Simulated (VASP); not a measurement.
# Lu2PCl (P1) in VASP: single point with r2SCAN

Aim: the single point of Lu2PCl with r2SCAN.

Program: VASP 6.6.1. These are calculated values, not measurements. Logs are shortened: lines on timing, memory, paths and dates and some standing lists are left out, and cuts for length are marked.

## 1. The crystal as given

The typed cell holds 4 atoms: a = 4.047 Å, b = 4.113 Å, c = 7.595 Å, α = 72.17°, β = 105.82°, γ = 118.10°.

The cell was built by a generator and needn't be a form met in nature.

## 2. Single point, r2SCAN

The input, POSCAR:

```
Lu2PCl
1.0
    4.0468929000      0.0494646100     -0.0223040900
   -1.9806089900      3.6033904000      0.0921494800
   -2.0474452200      1.3451508000      7.1889752500
Lu Cl P
2 1 1
Direct
    0.2286760000      0.7726340000      0.6857120000
    0.7711830000      0.2360580000      0.3074640000
    0.9980150000      0.9986080000      0.0011980000
    0.5049370000      0.4950000000      0.4949890000
```

The input, INCAR.step1:

```
ALGO = Normal ; EDIFF = 1E-4
ENCUT = 520 ; GGA = PE
ISMEAR = 1 ; LASPH = T
LCHARG = F ; LREAL = F
LWAVE = T ; NBANDS = 39
NELM = 80 ; PREC = Accurate
SIGMA = 0.0165
```

The input, INCAR.step2:

```
ALGO = Normal ; EDIFF = 1E-7
ENCUT = 520 ; ISIF = 2
ISMEAR = 1 ; ISTART = 1
LASPH = T ; LCHARG = T
LELF = T ; LMIXTAU = T
LREAL = F ; LVHAR = T
LWAVE = F ; METAGGA = R2SCAN
NBANDS = 39 ; NELM = 80
PREC = Accurate ; SIGMA = 0.0165
```

The input, KPOINTS:

```
Automatic mesh
0
Gamma
  5 5 3
  0.5 0 0
```

Potentials or basis: VASP PAW PBE potentials, release 64 (Lu, Cl, P).

Command:

```console
cat potpaw_PBE.64/Lu/POTCAR potpaw_PBE.64/Cl/POTCAR potpaw_PBE.64/P/POTCAR > POTCAR
cp INCAR.step1 INCAR
mpirun -np 1 vasp_std > vasp.out
cp INCAR.step2 INCAR
mpirun -np 1 vasp_std > vasp.out
```

OUTCAR:

```text
EDIFF = 1E-7
   ENCUT = 520
   ISIF = 2
   ISMEAR = 1
   ISTART = 1
   LASPH = T
   LREAL = F
   METAGGA = R2SCAN
   NELM = 80
   PREC = Accurate

 ion  position               nearest neighbor table
   1  0.229  0.773  0.686-   4 2.70   4 2.74   4 2.78   2 3.52   2 3.58   2 3.70
   2  0.771  0.236  0.307-   4 2.68   4 2.75   4 2.76   3 3.17   1 3.52   1 3.58   1 3.70
   3  0.998  0.999  0.001-   2 3.17
   4  0.505  0.495  0.495-   2 2.68   1 2.70   1 2.74   2 2.75   2 2.76   1 2.78

  LATTYP: Found a triclinic cell.
 ALAT       =     7.1470526411
 B/A-ratio  =     0.5662833128
 C/A-ratio  =     1.2331109982
 COS(alpha) =     0.0045294672
 COS(beta)  =     0.3010818981
 COS(gamma) =     0.8615599428

  Lattice vectors:

 A1 = (  -6.1131768100,  -3.7023196200,  -0.0475413000)
 A2 = (  -4.0468929000,  -0.0494646100,   0.0223040900)
 A3 = (  -0.0188386900,  -4.9980058100,  -7.2588206400)

Analysis of symmetry for initial positions (statically):
=====================================================================
 Subroutine PRICEL returns:
 Original cell was already a primitive cell.

 Routine SETGRP: Setting up the symmetry group for a
 triclinic supercell.

 Subroutine GETGRP returns: Found  1 space group operations
 (whereof  1 operations were pure point group operations)
 out of a pool of  2 trial point group operations.

The static configuration has the point symmetry C_1 .

Analysis of symmetry for dynamics (positions and initial velocities):
=====================================================================
 Subroutine PRICEL returns:
 Original cell was already a primitive cell.

 Routine SETGRP: Setting up the symmetry group for a
 triclinic supercell.

 Subroutine GETGRP returns: Found  1 space group operations
 (whereof  1 operations were pure point group operations)
 out of a pool of  2 trial point group operations.

The dynamic configuration has the point symmetry C_1 .

 Subroutine INISYM returns: Found  1 space group operations
 (whereof  1 operations are pure point group operations),
 and found     1 'primitive' translations

----------------------------------------------------------------------------------------

                                     Primitive cell

  volume of cell :     104.9217

  direct lattice vectors                    reciprocal lattice vectors
     4.046892900  0.049464610 -0.022304090     0.245714008  0.133908230  0.044924234
    -1.980608990  3.603390400  0.092149480    -0.003675143  0.276847866 -0.052848531
    -2.047445220  1.345150800  7.188975250     0.000809446 -0.003133226  0.139918684

  length of vectors
     4.047256647  4.112873189  7.594921181     0.283416610  0.281870919  0.139956102

  position of ions in fractional coordinates (direct lattice)
     0.228676000  0.772634000  0.685712000
     0.771183000  0.236058000  0.307464000
     0.998015000  0.998608000  0.001198000
     0.504937000  0.495000000  0.494989000

  ion indices of the primitive-cell ions
   primitive index   ion index
                 1           1
                 2           2
                 3           3
                 4           4

----------------------------------------------------------------------------------------

 KPOINTS: Automatic mesh

Automatic generation of k-mesh.
 Grid dimensions read from file:
 generate k-points for:    5    5    3

 Generating k-lattice:

  Cartesian coordinates                     Fractional coordinates (reciprocal lattice)
     0.049142802  0.026781646  0.008984847     0.200000000 -0.000000000 -0.000000000
    -0.000735029  0.055369573 -0.010569706     0.000000000  0.200000000  0.000000000
     0.000269815 -0.001044409  0.046639561     0.000000000  0.000000000  0.333333333

  Length of vectors
     0.056683322  0.056374184  0.046652034

  Shift w.r.t. Gamma in fractional coordinates (k-lattice)
     0.500000000  0.000000000  0.000000000

 Subroutine IBZKPT returns following result:
 ===========================================

 Found     38 irreducible k-points:

 Following reciprocal coordinates:
            Coordinates               Weight
  0.100000  0.000000  0.000000      2.000000
  0.300000  0.000000  0.000000      2.000000
  0.500000 -0.000000  0.000000      1.000000
  0.100000  0.200000  0.000000      2.000000
  0.300000  0.200000  0.000000      2.000000
  0.500000  0.200000  0.000000      2.000000
[... 16 lines left out ...]
 -0.100000  0.200000  0.333333      2.000000
  0.100000  0.400000  0.333333      2.000000
 [... further k-points ...]
   k-points           NKPTS =     38   k-points in BZ     NKDIM =     38   number of bands    NBANDS=     39
   number of dos      NEDOS =    301   number of ions     NIONS =      4
   total plane-waves  NPLWV =  53760
   dimension x,y,z NGX =    30 NGY =   32 NGZ =   56
   dimension x,y,z NGXF=    60 NGYF=   64 NGZF=  112
   ions per type =               2   1   1
   NGX,Y,Z   is equivalent  to a cutoff of  12.32, 12.93, 12.26 a.u.
   NGXF,Y,Z  is equivalent  to a cutoff of  24.65, 25.87, 24.52 a.u.
 SYSTEM =  unknown system
   PREC   = accura    normal or accurate (medium, high low for compatibility)
   ISTART =      1    job   : 0-new  1-cont  2-samecut
   ICHARG =      0    charge: 1-file 2-atom 10-const
   ISPIN  =      1    spin polarized calculation?
   LNONCOLLINEAR =      F non collinear calculations
   LSORBIT =      F    spin-orbit coupling
   LASPH  =      T    aspherical Exc in radial PAW
   ENCUT  =  520.0 eV  38.22 Ry    6.18 a.u.   7.53  7.65 14.12*2*pi/ulx,y,z
   NELM   =     80;   NELMIN=  2; NELMDL=  0     # of ELM steps
   EDIFF  = 0.1E-06   stopping-criterion for ELM
   LREAL  =      F    real-space projection
   EDIFFG = 0.1E-05   stopping-criterion for IOM
   NSW    =      0    number of steps for IOM
   IBRION =     -1    ionic relax: 0-MD 1-quasi-New 2-CG
   NFREE  =      0    steps in history (QN), initial steepest desc. (CG)
   ISIF   =      2    stress and relaxation
   ISYM   =      2    0-nonsym 1-usesym 2-fastsym
   POTIM  = 0.5000    time-step for ionic-motion
   TEBEG  =    0.0;   TEEND  =   0.0 temperature during run
   PSTRESS=    0.0 pullay stress
   NELECT =      62.0000    total number of electrons
   NUPDOWN=      -1.0000    fix difference up-down
   EMIN   =  10.00;   EMAX   =-10.00  energy-range for DOS
   EFERMI =   0.00;   METHOD = LEGACY
   ISMEAR =     1;   SIGMA  =   0.02  broadening in eV -4-tet -1-fermi 0-gaus
   EFERMI_NEDOS =   21; number of points for ismear=-14 and -15
   IALGO  =     38    algorithm
   IMIX   =      4    mixing-type and parameters
     AMIX     =   0.40;   BMIX     =  1.00
     AMIX_MAG =   1.60;   BMIX_MAG =  1.00
  volume/ion in A,a.u.               =      26.23       177.01
  Fermi-wavevector in a.u.,A,eV,Ry     =   1.373779  2.596066 25.677861  1.887270
  Thomas-Fermi vector in A             =   2.499265
   LORBIT       =      0    0 simple, 1 ext, 2 COOP (PROOUT), +10 PAW based schemes
   METAGGA = R2SCAN    functional components
   LHFCALC =     F    Hartree Fock is set to
   AEXX    =    0.0000 exact exchange contribution
   IVDW    =     0    specifies the selected vdW correction
   LEPSILON=     F    determine dielectric tensor
   LRPA    =     F    only Hartree local field effects (RPA)
 non-spin polarized calculation
 Methfessel and Paxton  Order N= 1 SIGMA  =   0.02
  energy-cutoff  :      520.00
  volume of cell :      104.92
 maximum number of plane-waves:      2838
   NGX = 15   NGY = 15   NGZ = 29

 number of electron      61.9999999 magnetization

 Free energy of the ion-electron system (eV)
  ---------------------------------------------------
  ext. energy  EPLUGINS =         0.00000000
  ---------------------------------------------------
  free energy    TOTEN  =       -96.91094582 eV

  energy without entropy =      -96.91100115  energy(sigma->0) =      -96.91096426

 E-fermi :   4.4916     XC(G=0): -10.3564

 val. band max:        4.4789796522   @ k =   0.1000   0.0000   0.0000
 cond. band min:       4.5025950721   @ k =   0.5000  -0.2000   0.3333
 fundamental gap:      0.0236154199
 Fermi energy:         4.4915903811

 k-point     1 :       0.1000    0.0000    0.0000
  band No.  band energies     occupation
      1     -54.8902      2.00000
      2     -54.8568      2.00000
      3     -25.0690      2.00000
      4     -24.9165      2.00000
      5     -24.8681      2.00000
      6     -24.8468      2.00000
[... 31 lines left out ...]
     38       7.1114      0.00000
     39       7.6758      0.00000

 k-point     2 :       0.3000    0.0000    0.0000
  band No.  band energies     occupation
      1     -54.8889      2.00000
      2     -54.8562      2.00000
      3     -25.0481      2.00000
      4     -24.9560      2.00000
      5     -24.8888      2.00000
      6     -24.8641      2.00000
[... 31 lines left out ...]
     38       7.6881      0.00000
     39       7.9475      0.00000

 k-point     3 :       0.5000   -0.0000    0.0000
  band No.  band energies     occupation
      1     -54.8882      2.00000
      2     -54.8558      2.00000
      3     -25.0289      2.00000
      4     -24.9905      2.00000
      5     -24.8993      2.00000
      6     -24.8739      2.00000
[... 31 lines left out ...]
     38       7.4103      0.00000
     39       8.0170      0.00000

 k-point     4 :       0.1000    0.2000    0.0000
  band No.  band energies     occupation
      1     -54.8894      2.00000
      2     -54.8564      2.00000
      3     -25.0542      2.00000
      4     -24.9458      2.00000
      5     -24.8833      2.00000
      6     -24.8606      2.00000
[... 31 lines left out ...]
     38       7.4271      0.00000
     39       8.0058      0.00000
[... 754 lines left out ...]
     38       7.5745      0.00000
     39       7.9856      0.00000

 k-point    23 :      -0.1000    0.2000    0.3333
  band No.  band energies     occupation
      1     -54.8898      2.00000
      2     -54.8566      2.00000
      3     -25.0615      2.00000
      4     -24.9298      2.00000
      5     -24.8724      2.00000
      6     -24.8520      2.00000
[... 31 lines left out ...]
     38       7.3584      0.00000
     39       7.8711      0.00000

 k-point    24 :       0.1000    0.4000    0.3333
  band No.  band energies     occupation
      1     -54.8885      2.00000
      2     -54.8559      2.00000
      3     -25.0328      2.00000
      4     -24.9877      2.00000
      5     -24.8962      2.00000
      6     -24.8714      2.00000
[... 31 lines left out ...]
     38       7.6525      0.00000
     39       7.9240      0.00000

 [... further k-points ...]
[... 5 lines left out ...]
  --------------------------------------------------------------------------------------
  -------------------------------------------------------------------------------------
  Total       -5.0802467     -5.6364734     -5.8006633     -0.4271137     -0.4095807     -0.0126079
  in kB      -77.5764849    -86.0701889    -88.5774061     -6.5221205     -6.2543881     -0.1925260
  external PRESSURE =     -84.0746933 kB  Pullay stress =       0.0000000 kB

 VOLUME and BASIS-vectors are now :
 -----------------------------------------------------------------------------
  energy-cutoff  :      520.00
  volume of cell :      104.92
      direct lattice vectors                 reciprocal lattice vectors
     4.046892900  0.049464610 -0.022304090     0.245714008  0.133908230  0.044924234
    -1.980608990  3.603390400  0.092149480    -0.003675143  0.276847866 -0.052848531
    -2.047445220  1.345150800  7.188975250     0.000809446 -0.003133226  0.139918684

 POSITION                                       TOTAL-FORCE (eV/Angst)
 -----------------------------------------------------------------------------------
     -2.00882      3.71780      4.99566         0.191797     -0.276037     -0.636290
      2.02384      1.30234      2.21490         0.206017     -0.088461      0.561352
      2.05855      3.64935      0.07837         0.006555      0.005942     -0.026929
      0.04956      2.47449      3.59282        -0.404370      0.358556      0.101867
 -----------------------------------------------------------------------------------
    total drift:                               -0.011257     -0.015569      0.018253

  FREE ENERGIE OF THE ION-ELECTRON SYSTEM (eV)
  ---------------------------------------------------
  free  energy   TOTEN  =       -96.9109458175 eV

  energy  without entropy=      -96.9110011475  energy(sigma->0) =      -96.91096426
```

It took 7.2 min on 1 thread of Intel Xeon 6975P-C (Granite Rapids), shared host; peak memory 0.33 GiB.

What came out:

* Free energy: -96.9109 eV
* Pressure: -8.4 GPa
* Largest force: 0.720 eV/Å
* Band gap on the k mesh: none (metal or under the smearing width)

Forces on the atoms (eV/Å):
```
Lu   0.192 -0.276 -0.636
Lu   0.206 -0.088  0.561
Cl   0.007  0.006 -0.027
P   -0.404  0.359  0.102
```

Stress tensor (GPa, compression positive):
```
-7.76 -0.65 -0.02
-0.65 -8.61 -0.63
-0.02 -0.63 -8.86
```

Caveat: the PAW data sets were made with another functional, which shifts forces and pressure a little.
